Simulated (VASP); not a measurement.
OSZICAR of a VASP run on MgSe (rock salt):

### OSZICAR
```
       N       E                     dE             d eps       ncg     rms          rms(c)
DAV:   1     0.789838828240E+01    0.78984E+01   -0.36219E+03   600   0.815E+02
DAV:   2    -0.215179675141E+02   -0.29416E+02   -0.28587E+02   712   0.103E+02
DAV:   3    -0.224651244638E+02   -0.94716E+00   -0.94716E+00   696   0.249E+01
DAV:   4    -0.224677674378E+02   -0.26430E-02   -0.26430E-02   872   0.154E+00
DAV:   5    -0.224677690228E+02   -0.15850E-05   -0.15850E-05   704   0.366E-02    0.340E+00
DAV:   6    -0.211008370373E+02    0.13669E+01   -0.97646E-01   680   0.686E+00    0.253E+00
DAV:   7    -0.209132690552E+02    0.18757E+00   -0.43802E-01   592   0.370E+00    0.762E-01
DAV:   8    -0.210828077538E+02   -0.16954E+00   -0.24757E-01   656   0.410E+00    0.642E-01
DAV:   9    -0.210735145783E+02    0.92932E-02   -0.52642E-02   576   0.224E+00    0.157E-01
DAV:  10    -0.210719543030E+02    0.15603E-02   -0.21312E-04   880   0.171E-01    0.162E-01
DAV:  11    -0.211286041396E+02   -0.56650E-01   -0.21073E-02   592   0.136E+00    0.132E-01
DAV:  12    -0.211319467590E+02   -0.33426E-02   -0.39701E-03   648   0.823E-01    0.110E-01
DAV:  13    -0.211332517395E+02   -0.13050E-02   -0.81466E-04   576   0.266E-01    0.139E-01
DAV:  14    -0.211332541562E+02   -0.24167E-05   -0.39132E-04   592   0.152E-01    0.131E-01
DAV:  15    -0.211332865216E+02   -0.32365E-04   -0.15559E-05   664   0.435E-02    0.124E-01
DAV:  16    -0.211332943389E+02   -0.78173E-05   -0.11260E-06   672   0.157E-02    0.112E-01
DAV:  17    -0.211333336890E+02   -0.39350E-04   -0.13472E-05   568   0.532E-02    0.808E-02
DAV:  18    -0.211333378395E+02   -0.41505E-05   -0.24452E-06   592   0.222E-02    0.679E-02
DAV:  19    -0.211333528950E+02   -0.15055E-04   -0.96299E-06   576   0.450E-02    0.385E-02
DAV:  20    -0.211333585011E+02   -0.56062E-05   -0.75876E-06   688   0.310E-02    0.136E-02
DAV:  21    -0.211333601285E+02   -0.16274E-05   -0.11466E-06   584   0.123E-02    0.477E-03
DAV:  22    -0.211333606337E+02   -0.50519E-06   -0.13535E-07   600   0.528E-03    0.398E-03
DAV:  23    -0.211333610251E+02   -0.39142E-06   -0.46810E-07   584   0.692E-03    0.208E-03
DAV:  24    -0.211333610191E+02    0.60217E-08   -0.56333E-08   464   0.375E-03
   1 F= -.21133361E+02 E0= -.21133361E+02  d E =0.000000E+00
       N       E                     dE             ncg
       N       E                     dE             ncg
```

### Question
Which electronic solver shows in the log?

### Answer
It is blocked Davidson (ALGO = Normal, or the opening steps of other solvers). The INCAR had ALGO = Normal.

### Question
Can the final energy be trusted as converged?

### Answer
The run converged. It stopped with EDIFF = 1E-7, NELM = 100 (r2SCAN+rVV10, plane waves, VASP's PBE PAW potentials (set 64)).

The compound is MgSe in the rock salt structure. It was relaxed first.
